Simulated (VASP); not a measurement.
Given:

```yaml
crystal:
  lattice:
    - [2.06295, -3.57314, 0.00000]
    - [2.06295, 3.57314, 0.00000]
    - [0.00000, 0.00000, 6.70342]
  atoms:
    - { symbol: Cd, position: [0.66667, 0.33333, 0.50002] }
    - { symbol: Cd, position: [0.33333, 0.66667, 0.00002] }
    - { symbol: S, position: [0.66667, 0.33333, 0.87698] }
    - { symbol: S, position: [0.33333, 0.66667, 0.37698] }
```

Computed with PBEsol GGA, VASP's PBE PAW potentials (set 64) (plane waves; VASP). Run with 480 eV cut-off, 12×12×6 Γ-centred mesh, Gaussian smearing of 0.050 eV, potentials Cd S.

Each row applies one change to this cell, which was relaxed at other settings and keeps the small stress of the first row; at a fixed cut-off the stress holds a Pulay part, so it need not integrate to ΔE exactly. Stress is in GPa, positive when the cell is compressed; gaps are those on the k-mesh, and 0.00 means metallic.

| change | ΔE (meV/atom) | σxx | σyy | σzz | largest shear component, with its sign (GPa) | gap (eV) |
|---|---|---|---|---|---|---|
| none | 0.0 | 0.35 | 0.35 | 0.41 | 0.00 | 1.10 |
| uniaxial strain of +0.5 % along z with the ions relaxed | -0.2 | 0.12 | 0.12 | -0.06 | 0.00 | 1.08 |
| uniaxial strain of -0.5 % along z with the ions relaxed | 0.6 | 0.58 | 0.58 | 0.92 | 0.00 | 1.12 |
| uniaxial strain of +1.0 % along z with the ions relaxed | 0.0 | -0.10 | -0.10 | -0.53 | 0.00 | 1.06 |
| uniaxial strain of -1.0 % along z with the ions relaxed | 1.5 | 0.83 | 0.83 | 1.40 | 0.00 | 1.14 |
| uniaxial strain of +1.5 % along z with the ions relaxed | 0.5 | -0.32 | -0.32 | -1.00 | 0.00 | 1.04 |
| uniaxial strain of -1.5 % along z with the ions relaxed | 2.8 | 1.09 | 1.09 | 1.87 | 0.00 | 1.16 |
| uniaxial strain of +2.0 % along z with the ions relaxed | 1.4 | -0.52 | -0.52 | -1.47 | 0.00 | 1.02 |
| uniaxial strain of -2.0 % along z with the ions relaxed | 4.5 | 1.36 | 1.36 | 2.35 | 0.00 | 1.17 |
| uniaxial strain of +2.5 % along z with the ions relaxed | 2.7 | -0.72 | -0.72 | -1.93 | 0.00 | 0.99 |
| uniaxial strain of -2.5 % along z with the ions relaxed | 6.5 | 1.64 | 1.64 | 2.83 | 0.00 | 1.17 |
| uniaxial strain of +3.0 % along z with the ions relaxed | 4.3 | -0.91 | -0.91 | -2.38 | 0.00 | 0.97 |
| uniaxial strain of -3.0 % along z with the ions relaxed | 8.9 | 1.93 | 1.93 | 3.31 | 0.00 | 1.18 |

Failed runs are left out, and for metals the shear rows, which the mesh's noise covers.

The compound is CdS in the wurtzite structure.
